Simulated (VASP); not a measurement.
# Tl2S (P-3m1) in VASP: further runs

Runs on Tl2S. Level: PBE. Tasks: single point, relaxation of cell and atoms.

Everything below comes from runs of VASP 6.6.1. Logs are shortened: lines on timing, memory, paths and dates and some standing lists are left out, and cuts for length are marked.

### Step 1. The cell of the first run

The structure is trigonal, space group P-3m1 (No. 164). Conventional cell: a = 4.298 Å, b = 4.298 Å, c = 6.293 Å, α = 90.00°, β = 90.00°, γ = 120.00°. Within 3.9 Å of S (site symmetry -3m) lie 6 Tl at 2.97 Å. Within 4.3 Å of Tl (site symmetry 3m) lie 3 S at 2.97 Å and 12 Tl at 3.92 to 4.30 Å.

### Step 2. Single point, PBE

Contents of INCAR:

```
PREC = Accurate
ENCUT = 500
EDIFF = 1E-6
ISMEAR = 0
SIGMA = 0.01
LREAL = F
LASPH = T
NELM = 120
ALGO = Normal
ISIF = 2
LWAVE = F
LCHARG = F
GGA = PE
NBANDS = 23
GGA_COMPAT = F
```

Contents of KPOINTS:

```
Automatic mesh
0
Gamma
  5 5 3
```

Contents of POSCAR:

```
Tl2S
1.0
    4.2977733377      0.0000000000      0.0000000000
   -2.1488866688      3.7219808902      0.0000000000
    0.0000000000      0.0000000000      6.2931968775
S Tl
1 2
Direct
    0.0000000000      0.0000000000      0.0000000000
    0.3333333333      0.6666666667      0.2593682892
    0.6666666667      0.3333333333      0.7406317108
```

Potentials or basis: VASP PAW PBE potentials, release 64 (S, Tl_d).

On the command line:

```bash
> cat potpaw_PBE.64/S/POTCAR potpaw_PBE.64/Tl_d/POTCAR > POTCAR
> mpirun -np 1 vasp_std > vasp.out
```

OUTCAR:

```text
PREC = Accurate
   ENCUT = 500
   EDIFF = 1E-6
   ISMEAR = 0
   LREAL = F
   LASPH = T
   NELM = 120
   ISIF = 2
   GGA = PE

 ion  position               nearest neighbor table
   1  0.000  0.000  0.000-   2 2.97   3 2.97   3 2.97   2 2.97   3 2.97   2 2.97
   2  0.333  0.667  0.259-   1 2.97   1 2.97   1 2.97   3 3.92   3 3.92   3 3.92   3 4.10   3 4.10
                             3 4.10
   3  0.667  0.333  0.741-   1 2.97   1 2.97   1 2.97   2 3.92   2 3.92   2 3.92   2 4.10   2 4.10
                             2 4.10

  LATTYP: Found a hexagonal cell.
 ALAT       =     4.2977733377
 C/A-ratio  =     1.4642924098

  Lattice vectors:

 A1 = (   4.2977733377,   0.0000000000,   0.0000000000)
 A2 = (  -2.1488866688,   3.7219808902,   0.0000000000)
 A3 = (   0.0000000000,   0.0000000000,   6.2931968775)

Analysis of symmetry for initial positions (statically):
=====================================================================
 Subroutine PRICEL returns:
 Original cell was already a primitive cell.

 Routine SETGRP: Setting up the symmetry group for a
 hexagonal supercell.

 Subroutine GETGRP returns: Found 12 space group operations
 (whereof 12 operations were pure point group operations)
 out of a pool of 24 trial point group operations.

The static configuration has the point symmetry D_3d.

Analysis of symmetry for dynamics (positions and initial velocities):
=====================================================================
 Subroutine PRICEL returns:
 Original cell was already a primitive cell.

 Routine SETGRP: Setting up the symmetry group for a
 hexagonal supercell.

 Subroutine GETGRP returns: Found 12 space group operations
 (whereof 12 operations were pure point group operations)
 out of a pool of 24 trial point group operations.

The dynamic configuration has the point symmetry D_3d.

 Subroutine INISYM returns: Found 12 space group operations
 (whereof 12 operations are pure point group operations),
 and found     1 'primitive' translations

----------------------------------------------------------------------------------------
[... 74 lines left out ...]
   ISTART =      0    job   : 0-new  1-cont  2-samecut
   ICHARG =      2    charge: 1-file 2-atom 10-const
   ISPIN  =      1    spin polarized calculation?
   LNONCOLLINEAR =      F non collinear calculations
   LSORBIT =      F    spin-orbit coupling
   LASPH  =      T    aspherical Exc in radial PAW
   ENCUT  =  500.0 eV  36.75 Ry    6.06 a.u.   7.84  7.84 11.47*2*pi/ulx,y,z
   NELM   =    120;   NELMIN=  2; NELMDL= -5     # of ELM steps
   EDIFF  = 0.1E-05   stopping-criterion for ELM
   LREAL  =      F    real-space projection
   EDIFFG = 0.1E-04   stopping-criterion for IOM
   NSW    =      0    number of steps for IOM
   IBRION =     -1    ionic relax: 0-MD 1-quasi-New 2-CG
   NFREE  =      0    steps in history (QN), initial steepest desc. (CG)
   ISIF   =      2    stress and relaxation
   ISYM   =      2    0-nonsym 1-usesym 2-fastsym
   POTIM  = 0.5000    time-step for ionic-motion
   TEBEG  =    0.0;   TEEND  =   0.0 temperature during run
   PSTRESS=    0.0 pullay stress
   NELECT =      32.0000    total number of electrons
   NUPDOWN=      -1.0000    fix difference up-down
   EMIN   =  10.00;   EMAX   =-10.00  energy-range for DOS
   EFERMI =   0.00;   METHOD = LEGACY
   ISMEAR =     0;   SIGMA  =   0.01  broadening in eV -4-tet -1-fermi 0-gaus
   EFERMI_NEDOS =   21; number of points for ismear=-14 and -15
   IALGO  =     38    algorithm
   IMIX   =      4    mixing-type and parameters
     AMIX     =   0.40;   BMIX     =  1.00
     AMIX_MAG =   1.60;   BMIX_MAG =  1.00
  volume/ion in A,a.u.               =      33.56       226.45
  Fermi-wavevector in a.u.,A,eV,Ry     =   1.117280  2.111352 16.984336  1.248314
  Thomas-Fermi vector in A             =   2.253901
   LORBIT       =      0    0 simple, 1 ext, 2 COOP (PROOUT), +10 PAW based schemes
   GGA     = PE    functional components
   LHFCALC =     F    Hartree Fock is set to
   AEXX    =    0.0000 exact exchange contribution
   IVDW    =     0    specifies the selected vdW correction
   LEPSILON=     F    determine dielectric tensor
   LRPA    =     F    only Hartree local field effects (RPA)
 non-spin polarized calculation
 Gauss-broadening in eV      SIGMA  =   0.01
  energy-cutoff  :      500.00
  volume of cell :      100.67
 maximum number of plane-waves:      2573
 NGX is ok and might be reduce to    32
   NGX = 15   NGY = 15   NGZ = 23

 number of electron      32.0000005 magnetization

 Free energy of the ion-electron system (eV)
  ---------------------------------------------------
  ext. energy  EPLUGINS =         0.00000000
  ---------------------------------------------------
  free energy    TOTEN  =        -9.60816124 eV

  energy without entropy =       -9.60816124  energy(sigma->0) =       -9.60816124

 E-fermi :   4.0714     XC(G=0):  -8.5632

 val. band max:        4.0136830793   @ k =   0.0000   0.0000   0.0000
 cond. band min:       4.3437060636   @ k =   0.0000   0.0000   0.0000
 fundamental gap:      0.3300229843
 Fermi energy:         4.0713846184

 k-point     1 :       0.0000    0.0000    0.0000
  band No.  band energies     occupation
      1      -8.7560      2.00000
      2      -7.4242      2.00000
      3      -7.4196      2.00000
      4      -7.4196      2.00000
      5      -7.4152      2.00000
      6      -7.4152      2.00000
[... 301 lines left out ...]
     22       9.2997      0.00000
     23      11.4674      0.00000

------------------------ aborting loop because EDIFF is reached ----------------------------------------

  FORCE on cell =-STRESS in cart. coord.  units (eV):
  Direction    XX          YY          ZZ          XY          YZ          ZX
  --------------------------------------------------------------------------------------
  -------------------------------------------------------------------------------------
  Total       -0.0392338     -0.0392338     -0.0369039     -0.0000000      0.0000000      0.0000000
  in kB       -0.6244281     -0.6244281     -0.5873453     -0.0000000      0.0000000      0.0000000
  external PRESSURE =      -0.6120671 kB  Pullay stress =       0.0000000 kB

 VOLUME and BASIS-vectors are now :
 -----------------------------------------------------------------------------
  energy-cutoff  :      500.00
  volume of cell :      100.67
      direct lattice vectors                 reciprocal lattice vectors
     4.297773338  0.000000000  0.000000000     0.232678627  0.134337068  0.000000000
    -2.148886669  3.721980890  0.000000000     0.000000000  0.268674136  0.000000000
     0.000000000  0.000000000  6.293196877     0.000000000  0.000000000  0.158901750

 POSITION                                       TOTAL-FORCE (eV/Angst)
 -----------------------------------------------------------------------------------
      0.00000      0.00000      0.00000         0.000000      0.000000      0.000000
     -0.00000      2.48132      1.63226        -0.000000      0.000000      0.001077
      2.14889      1.24066      4.66094        -0.000000      0.000000     -0.001077
 -----------------------------------------------------------------------------------
    total drift:                               -0.000000      0.000000     -0.000000

  FREE ENERGIE OF THE ION-ELECTRON SYSTEM (eV)
  ---------------------------------------------------
  free  energy   TOTEN  =        -9.6081612361 eV

  energy  without entropy=       -9.6081612361  energy(sigma->0) =       -9.60816124
```

Run time: 19 s. Hardware: 1 thread of Intel Xeon (Emerald Rapids), shared host; peak memory 0.22 GiB.

Results:

```yaml
Free_energy: -9.6082 eV
Pressure: -0.1 GPa
Band_gap_on_the_k_mesh: 0.33 eV
```

Levels at points of the mesh, in eV from the valence-band top:
```
           k point  band 12  band 13  band 14  band 15  band 16  band 17  band 18  band 19  band 20  band 21
(0.00, 0.00, 0.00)    -6.14    -6.08    -1.86    -1.86     0.00     0.33     3.33     3.33     6.18     6.18
```

Caveat: spin-orbit coupling is left out, which moves the levels of the heavy elements. A k mesh can miss the band edges.

### Step 3. Single point, PBE

This run uses another cell than the first one, of 33.22 Å³/atom.

Contents of INCAR:

```
PREC = Accurate
ENCUT = 500
EDIFF = 1E-6
ISMEAR = 0
SIGMA = 0.01
LREAL = False
LASPH = True
NELM = 120
ALGO = Normal
ISIF = 2
LWAVE = False
LCHARG = True
GGA = PE
LELF = True
LVHAR = True
NBANDS = 23
GGA_COMPAT = False
```

KPOINTS is that of step 2.

Contents of POSCAR:

```
Tl2S
1.0
    4.2833994065      0.0000000000      0.0000000000
   -2.1416997032      3.7095327005      0.0000000000
    0.0000000000      0.0000000000      6.2721492391
S Tl
1 2
Direct
    0.0000000000      0.0000000000      0.0000000000
    0.3333333333      0.6666666667      0.2593682892
    0.6666666667      0.3333333333      0.7406317108
```

Potentials or basis: VASP PAW PBE potentials, release 64 (S, Tl_d).

On the command line:

```bash
> cat potpaw_PBE.64/S/POTCAR potpaw_PBE.64/Tl_d/POTCAR > POTCAR
> mpirun -np 1 vasp_std > vasp.out
```

It took 22 s on 1 thread of Intel Xeon 8481C, shared host; peak memory 0.22 GiB.

It converged, with:

```yaml
Free_energy: -9.6073 eV
Pressure: 0.2 GPa
Largest_force: 0.043 eV/Å
Band_gap_on_the_k_mesh: 0.30 eV
```

Forces on the atoms (eV/Å):
```
S    0.000  0.000  0.000
Tl   0.000  0.000  0.043
Tl   0.000  0.000 -0.043
```

Levels at points of the mesh, in eV from the valence-band top:
```csv
k point,band 14,band 15,band 16,band 17,band 18,band 19
"(0.00, 0.00, 0.00)",-1.91,-1.91,0.00,0.30,3.31,3.31
```

Caveat: spin-orbit coupling is left out, which moves the levels of the heavy elements. A k mesh can miss the band edges.

### Step 4. Relaxation of cell and atoms, PBE

This run uses another cell than the first one, of 28.68 Å³/atom.

Contents of INCAR:

```
PREC = Accurate
ENCUT = 500
EDIFF = 1E-7
ISMEAR = 0
SIGMA = 0.01
LREAL = False
LASPH = True
NELM = 120
ALGO = Normal
ISIF = 3
LWAVE = False
LCHARG = False
GGA = PE
IBRION = 2
NSW = 60
EDIFFG = -0.03
GGA_COMPAT = False
NELMIN = 4
```

Contents of KPOINTS:

```
regular mesh
0
Gamma
  5 5 3
```

Contents of POSCAR:

```
Tl2S
1.0
    3.9600000000      0.0000000000      0.0000000000
   -1.9800000000      3.4294605990      0.0000000000
    0.0000000000      0.0000000000      6.3360000000
S Tl
1 2
Direct
    0.0000000000      0.0000000000      0.0000000000
    0.3333333333      0.6666666667      0.2500000000
    0.6666666667      0.3333333333      0.7500000000
```

On the command line:

```bash
> cat potpaw_PBE.64/S/POTCAR potpaw_PBE.64/Tl_d/POTCAR > POTCAR
> mpirun -np 1 vasp_std > vasp.out
```

Run time: 1.7 min. Hardware: 1 thread of Intel Xeon 8481C, shared host; peak memory 0.21 GiB.

It converged, with:

| Quantity | Value |
| --- | --- |
| Free energy | -9.6027 eV |
| Relaxed volume | 34.17 Å³/atom |
| Relaxed cell | a = 4.270 Å, b = 4.270 Å, c = 6.492 Å, α = 90.00°, β = 90.00°, γ = 120.00° |
| Space group after relaxing (to 0.1 Å) | P-3m1 (No. 164) |
| Energy gained by relaxing | 108.1 meV/atom |
| Ionic steps | 10 |
| Pressure after relaxing | 0.0 GPa |
| Largest force after relaxing | 0.030 eV/Å |
| Band gap on the k mesh | 0.38 eV |

Forces on the atoms (eV/Å):
```
S    0.000  0.000  0.000
Tl   0.000  0.000  0.030
Tl   0.000  0.000 -0.030
```

The path:
```csv
step,energy change (eV),largest force (eV/Å),pressure (GPa),volume (Å³)
1,0.0000,1.0609,6.78,86.05
2,-0.3083,0.2074,-0.37,102.07
3,-0.3113,0.1130,0.12,100.38
4,-0.3112,0.1303,0.03,100.68
5,-0.3157,0.1030,0.01,101.12
6,-0.3234,0.0262,-0.06,102.43
7,-0.3242,0.0049,-0.09,103.00
8,-0.3242,0.0074,-0.09,103.04
9,-0.3244,0.0304,0.03,102.50
10,-0.3244,0.0297,0.02,102.52
```

Final structure:
```yaml
crystal:
  lattice:
    - [4.27023, 0.00000, 0.00000]
    - [-2.13512, 3.69813, 0.00000]
    - [0.00000, 0.00000, 6.49194]
  atoms:
    - { symbol: S, position: [0.00000, 0.00000, 0.00000] }
    - { symbol: Tl, position: [0.33333, 0.66667, 0.25331] }
    - { symbol: Tl, position: [0.66667, 0.33333, 0.74669] }
```

Levels at points of the mesh, in eV from the valence-band top:
```tsv
k point	band 13	band 14	band 15	band 16	band 17	band 18	band 19	band 20
(0.00, 0.00, 0.00)	-5.95	-1.77	-1.77	0.00	0.38	3.55	3.55	6.26
```

Caveat: the volume moved by over 15 % at a fixed basis, so the end points are rough; spin-orbit coupling is left out, which moves the levels of the heavy elements.

### Step 5. Single point, PBE

This run uses another cell than the first one, of 33.89 Å³/atom.

Contents of INCAR:

```
SYSTEM = Tl2S
PREC = Accurate
ENCUT = 500
EDIFF = 1E-6
ISMEAR = 0
SIGMA = 0.01
LREAL = .False.
LASPH = .True.
NELM = 120
ALGO = Normal
ISIF = 2
LWAVE = .False.
LCHARG = .True.
GGA = PE
LELF = .True.
LVHAR = .True.
NBANDS = 23
GGA_COMPAT = .False.
```

Contents of KPOINTS:

```
Automatic mesh
0
Gamma
  5 5 3
  0 0 0
```

Contents of POSCAR:

```
Tl2S
1.0
    4.3120517593      0.0000000000      0.0000000000
   -2.1560258797      3.7343463660      0.0000000000
    0.0000000000      0.0000000000      6.3141046620
S Tl
1 2
Direct
    0.0000000000      0.0000000000      0.0000000000
    0.3333333333      0.6666666667      0.2593682892
    0.6666666667      0.3333333333      0.7406317108
```

Potentials or basis: VASP PAW PBE potentials, release 64 (S, Tl_d).

On the command line:

```bash
> cat potpaw_PBE.64/S/POTCAR potpaw_PBE.64/Tl_d/POTCAR > POTCAR
> mpirun -np 1 vasp_std > vasp.out
```

OUTCAR:

```text
SYSTEM = Tl2S
   PREC = Accurate
   ENCUT = 500
   EDIFF = 1E-6
   ISMEAR = 0
   LREAL = .False.
   LASPH = .True.
   NELM = 120
   ISIF = 2
   GGA = PE

 ion  position               nearest neighbor table
   1  0.000  0.000  0.000-   2 2.98   3 2.98   3 2.98   2 2.98   3 2.98   2 2.98
   2  0.333  0.667  0.259-   1 2.98   1 2.98   1 2.98   3 3.93   3 3.93   3 3.93   3 4.11   3 4.11
                             3 4.11
   3  0.667  0.333  0.741-   1 2.98   1 2.98   1 2.98   2 3.93   2 3.93   2 3.93   2 4.11   2 4.11
                             2 4.11

  LATTYP: Found a hexagonal cell.
 ALAT       =     4.3120517593
 C/A-ratio  =     1.4642924098

  Lattice vectors:

 A1 = (   4.3120517593,   0.0000000000,   0.0000000000)
 A2 = (  -2.1560258797,   3.7343463660,   0.0000000000)
 A3 = (   0.0000000000,   0.0000000000,   6.3141046620)

Analysis of symmetry for initial positions (statically):
=====================================================================
 Subroutine PRICEL returns:
 Original cell was already a primitive cell.

 Routine SETGRP: Setting up the symmetry group for a
 hexagonal supercell.

 Subroutine GETGRP returns: Found 12 space group operations
[... 154 lines left out ...]

 E-fermi :   3.9980     XC(G=0):  -8.5178

 val. band max:        3.9082353943   @ k =   0.0000   0.0000   0.0000
 cond. band min:       4.2651153980   @ k =   0.0000   0.0000   0.0000
 fundamental gap:      0.3568800037
 Fermi energy:         3.9979769368

 k-point     1 :       0.0000    0.0000    0.0000
  band No.  band energies     occupation
      1      -8.7816      2.00000
      2      -7.5023      2.00000
      3      -7.4977      2.00000
      4      -7.4977      2.00000
      5      -7.4942      2.00000
      6      -7.4942      2.00000
[... 301 lines left out ...]
     22       9.1851      0.00000
     23      11.3561      0.00000

------------------------ aborting loop because EDIFF is reached ----------------------------------------

  FORCE on cell =-STRESS in cart. coord.  units (eV):
  Direction    XX          YY          ZZ          XY          YZ          ZX
  --------------------------------------------------------------------------------------
  -------------------------------------------------------------------------------------
  Total       -0.1943590     -0.1943590     -0.1927796      0.0000000      0.0000000      0.0000000
  in kB       -3.0627025     -3.0627025     -3.0378147      0.0000000      0.0000000      0.0000000
  external PRESSURE =      -3.0544066 kB  Pullay stress =       0.0000000 kB

 VOLUME and BASIS-vectors are now :
 -----------------------------------------------------------------------------
  energy-cutoff  :      500.00
  volume of cell :      101.67
      direct lattice vectors                 reciprocal lattice vectors
     4.312051759  0.000000000  0.000000000     0.231908162  0.133892240  0.000000000
    -2.156025880  3.734346366  0.000000000     0.000000000  0.267784480  0.000000000
     0.000000000  0.000000000  6.314104662     0.000000000  0.000000000  0.158375582

 POSITION                                       TOTAL-FORCE (eV/Angst)
 -----------------------------------------------------------------------------------
      0.00000      0.00000      0.00000         0.000000      0.000000     -0.000000
     -0.00000      2.48956      1.63768        -0.000000      0.000000     -0.039274
      2.15603      1.24478      4.67643         0.000000     -0.000000      0.039274
 -----------------------------------------------------------------------------------
    total drift:                               -0.000000      0.000000     -0.000000

  FREE ENERGIE OF THE ION-ELECTRON SYSTEM (eV)
  ---------------------------------------------------
  free  energy   TOTEN  =        -9.6073445067 eV

  energy  without entropy=       -9.6073445067  energy(sigma->0) =       -9.60734451
```

OSZICAR:

```text
N       E                     dE             d eps       ncg     rms          rms(c)
DAV:   1     0.150107720726E+03    0.15011E+03   -0.15246E+04   552   0.118E+03
DAV:   2    -0.425383527106E+01   -0.15436E+03   -0.14575E+03   664   0.254E+02
DAV:   3    -0.103516957998E+02   -0.60979E+01   -0.59759E+01   622   0.401E+01
DAV:   4    -0.104221653006E+02   -0.70470E-01   -0.70444E-01   636   0.464E+00
DAV:   5    -0.104232936270E+02   -0.11283E-02   -0.11283E-02   643   0.626E-01    0.552E+00
DAV:   6    -0.958603917651E+01    0.83725E+00   -0.90354E-01   630   0.641E+00    0.366E+00
DAV:   7    -0.960541024431E+01   -0.19371E-01   -0.38607E-01   566   0.238E+00    0.224E+00
DAV:   8    -0.960976074999E+01   -0.43505E-02   -0.37525E-02   629   0.137E+00    0.322E-01
DAV:   9    -0.960632576573E+01    0.34350E-02   -0.66252E-03   629   0.700E-01    0.200E-01
DAV:  10    -0.960686559731E+01   -0.53983E-03   -0.19555E-03   573   0.196E-01    0.104E-01
DAV:  11    -0.960732585610E+01   -0.46026E-03   -0.66689E-04   622   0.138E-01    0.506E-02
DAV:  12    -0.960733916411E+01   -0.13308E-04   -0.33784E-05   629   0.320E-02    0.114E-02
DAV:  13    -0.960734302577E+01   -0.38617E-05   -0.70027E-06   643   0.125E-02    0.261E-03
DAV:  14    -0.960734431179E+01   -0.12860E-05   -0.16193E-06   518   0.684E-03    0.985E-04
DAV:  15    -0.960734450671E+01   -0.19492E-06   -0.24967E-07   416   0.259E-03
   1 F= -.96073445E+01 E0= -.96073445E+01  d E =-.794812E-39
```

Run time: 53 s. Hardware: 1 thread of Intel Xeon (Emerald Rapids), shared host; peak memory 0.22 GiB.

What came out:

- Free energy: -9.6073 eV
- Pressure: -0.3 GPa
- Largest force: 0.039 eV/Å
- Band gap on the k mesh: 0.36 eV

Forces in eV/Å, atoms in the order of the input:
```
S    0.000  0.000  0.000
Tl   0.000  0.000 -0.039
Tl   0.000  0.000  0.039
```

Caveat: spin-orbit coupling is left out, which moves the levels of the heavy elements. A k mesh can miss the band edges.

### Step 6. Summary

```csv
task,cell,gap on the mesh (eV),pressure (GPa),largest force (eV/Å)
single point,"a = 4.298, b = 4.298, c = 6.293 Å, angles 90.0, 90.0, 120.0°, 3 atoms, atomic positions A",0.33,-0.1,-
single point,"a = 4.283, b = 4.283, c = 6.272 Å, angles 90.0, 90.0, 120.0°, 3 atoms, atomic positions A",0.30,0.2,0.04
relaxation of cell and atoms,"relaxed from a = 3.960, b = 3.960, c = 6.336 Å, angles 90.0, 90.0, 120.0°, 3 atoms, atomic positions B",0.38,0.0,0.03
single point,"a = 4.312, b = 4.312, c = 6.314 Å, angles 90.0, 90.0, 120.0°, 3 atoms, atomic positions A",0.36,-0.3,0.04
```

Alike in all rows: level PBE; potentials or basis VASP PAW PBE potentials, release 64 (S, Tl_d); no spin polarisation; k mesh 5 × 5 × 3; cutoff (eV) 500; smearing gaussian 0.01 eV.

Caveats: spin-orbit coupling is left out, which moves the levels of the heavy elements; the volume moved by over 15 % at a fixed basis, so the end points are rough (at least some runs).

Absolute energies hang on the potentials; compare differences alone.
